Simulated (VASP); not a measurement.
OSZICAR of a VASP run on LiI (rock salt):

OSZICAR:
```
       N       E                     dE             d eps       ncg     rms          rms(c)
DAV:   1     0.374763059352E+02    0.37476E+02   -0.39911E+03   522   0.107E+03
DAV:   2    -0.440483667038E+01   -0.41881E+02   -0.40371E+02   722   0.136E+02
DAV:   3    -0.610568660413E+01   -0.17008E+01   -0.16997E+01   644   0.328E+01
DAV:   4    -0.616058754213E+01   -0.54901E-01   -0.54859E-01   802   0.604E+00
DAV:   5    -0.616122265316E+01   -0.63511E-03   -0.63509E-03   718   0.639E-01    0.229E+00
DAV:   6    -0.615085362818E+01    0.10369E-01   -0.14804E-02   716   0.722E-01    0.146E+00
DAV:   7    -0.615006450196E+01    0.78913E-03   -0.19373E-02   788   0.888E-01    0.244E-01
DAV:   8    -0.615017870959E+01   -0.11421E-03   -0.20548E-03   574   0.354E-01    0.462E-02
DAV:   9    -0.615018120166E+01   -0.24921E-05   -0.53362E-05   665   0.669E-02    0.149E-02
DAV:  10    -0.615018535878E+01   -0.41571E-05   -0.52233E-06   657   0.205E-02    0.514E-03
DAV:  11    -0.615018678787E+01   -0.14291E-05   -0.91339E-07   662   0.835E-03    0.496E-03
DAV:  12    -0.615018685047E+01   -0.62595E-07   -0.47059E-08   423   0.179E-03
   1 F= -.58421000E+01 E0= -.58421000E+01  d E =-.584210E+01
```

Task: Which electronic solver shows in the log?

Result: It is blocked Davidson (ALGO = Normal, or the opening steps of other solvers). The INCAR had ALGO = Normal.

Task: Can the final energy be trusted as converged?

Result: The run converged. It stopped with EDIFF = 1E-7, NELM = 100, NSW = 40 and EDIFFG = -0.01 after 1 ionic step (PBEsol GGA, plane waves, VASP's PBE PAW potentials (set 64)).

The compound is LiI in the rock salt structure. The cell had already been relaxed under an external pressure of 1 GPa, and this run keeps that pressure (PSTRESS = 10). The F and E0 of the last line are therefore enthalpies, with the PV term included, while the last DAV line gives the energy without it.
